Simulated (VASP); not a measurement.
Calculation: PBE GGA with D3 dispersion (Becke-Johnson damping), VASP's PBE PAW potentials (set 64) (plane waves; VASP).

VASP ran on this input.

### POSCAR
```
Ca atom
13.0
  0.9230769231   0.0000000000   0.0000000000
  0.0000000000   0.9615384615   0.0000000000
  0.0000000000   0.0000000000   1.0000000000
Ca
1
Cartesian
  0.0000000000   0.0000000000   0.0000000000
```

### INCAR
```
SIGMA = 0.01   ! width (eV)
ISYM = 0
IVDW = 12   ! D3, Becke-Johnson
MAGMOM = 0
ALGO = All
NELM = 200   ! most electronic steps
LCHARG = .FALSE.
PREC = Normal
ISPIN = 2   ! spin-polarised
EDIFF = 1E-6
NUPDOWN = 0
ENCUT = 520
LREAL = .FALSE.   ! projection in real space or not
SYSTEM = Ca atom
LWAVE = .FALSE.
LASPH = .TRUE.
LORBIT = 10
ISMEAR = 0   ! Gaussian
GGA = PE   ! PBE
```

### KPOINTS
```
Automatic mesh
0
Gamma
1 1 1
0 0 0
```

POTCAR, in this order: Ca_sv (PBE.64 set). Program: vasp_gam. Read from the step before: WAVECAR.

The run wrote:

**OUTCAR**
```
 ion  position               nearest neighbor table
   1  0.000  0.000  0.000-
 Subroutine IBZKPT returns following result:
 Found      1 irreducible k-points:

 Following reciprocal coordinates:
            Coordinates               Weight
  0.000000  0.000000  0.000000      1.000000
   k-points           NKPTS =      1   k-points in BZ     NKDIM =      1   number of bands    NBANDS=      9
   number of dos      NEDOS =    301   number of ions     NIONS =      1
   total plane-waves  NPLWV = 392000
   dimension x,y,z NGX =    70 NGY =   70 NGZ =   80
   dimension x,y,z NGXF=   140 NGYF=  140 NGZF=  160
   ions per type =               1
   PREC   = normal    normal or accurate (medium, high low for compatibility)
   ISTART =      1    job   : 0-new  1-cont  2-samecut
   ICHARG =      0    charge: 1-file 2-atom 10-const
   ISPIN  =      2    spin polarized calculation?
   LNONCOLLINEAR =      F non collinear calculations
   LSORBIT =      F    spin-orbit coupling
   INIWAV =      1    electr: 0-lowe 1-rand  2-diag
   ENCUT  =  520.0 eV  38.22 Ry    6.18 a.u.  22.31 23.24 24.17*2*pi/ulx,y,z
   NELM   =    200;   NELMIN=  2; NELMDL=  0     # of ELM steps
   EDIFF  = 0.1E-05   stopping-criterion for ELM
   LREAL  =      F    real-space projection
...
```

### OSZICAR
```
       N       E                     dE             d eps       ncg     rms           ort
SDA:   1    -0.289862164448E-01   -0.28986E-01    0.00000E+00     9   0.888E-07   0.000E+00
CGA:   2    -0.289862609941E-01   -0.44549E-07   -0.50009E-07     9   0.174E-07  -0.162E-07
   1 F= -.30808548E-01 E0= -.30808548E-01  d E =-.857505E-94  mag=     0.0000
```

### OUTCAR
```
------------------------ aborting loop because EDIFF is reached ----------------------------------------
 Edisp (eV)   -0.00182
  FORCE on cell =-STRESS in cart. coord.  units (eV):
  Direction    XX          YY          ZZ          XY          YZ          ZX
  --------------------------------------------------------------------------------------
  Total      -0.03226    -0.02205    -0.01711     0.00000    -0.00000    -0.00000
  in kB      -0.02650    -0.01812    -0.01406     0.00000    -0.00000    -0.00000
  external pressure =       -0.02 kB  Pullay stress =        0.00 kB
  volume of cell :     1950.00
      direct lattice vectors                 reciprocal lattice vectors
    12.000000000  0.000000000  0.000000000     0.083333333  0.000000000  0.000000000
     0.000000000 12.500000000  0.000000000     0.000000000  0.080000000  0.000000000
     0.000000000  0.000000000 13.000000000     0.000000000  0.000000000  0.076923077
 POSITION                                       TOTAL-FORCE (eV/Angst)
 -----------------------------------------------------------------------------------
      0.00000      0.00000      0.00000        -0.000041     -0.000005      0.000013
 -----------------------------------------------------------------------------------
    total drift:                               -0.000041     -0.000005      0.000013
  FREE ENERGIE OF THE ION-ELECTRON SYSTEM (eV)
  ---------------------------------------------------
  free  energy   TOTEN  =        -0.0308085476 eV

  energy  without entropy=       -0.0308085476  energy(sigma->0) =       -0.03080855

 total charge

# of ion       s       p       d       tot
------------------------------------------
    1        2.187   5.789   0.000   7.976

 magnetization (x)

# of ion       s       p       d       tot
------------------------------------------
    1        0.000   0.000   0.000   0.000
```
(Selected blocks of OUTCAR.)

The atom is in its closed-shell 4s² singlet, the ground state of Ca.

The cell is a free atom in a box.
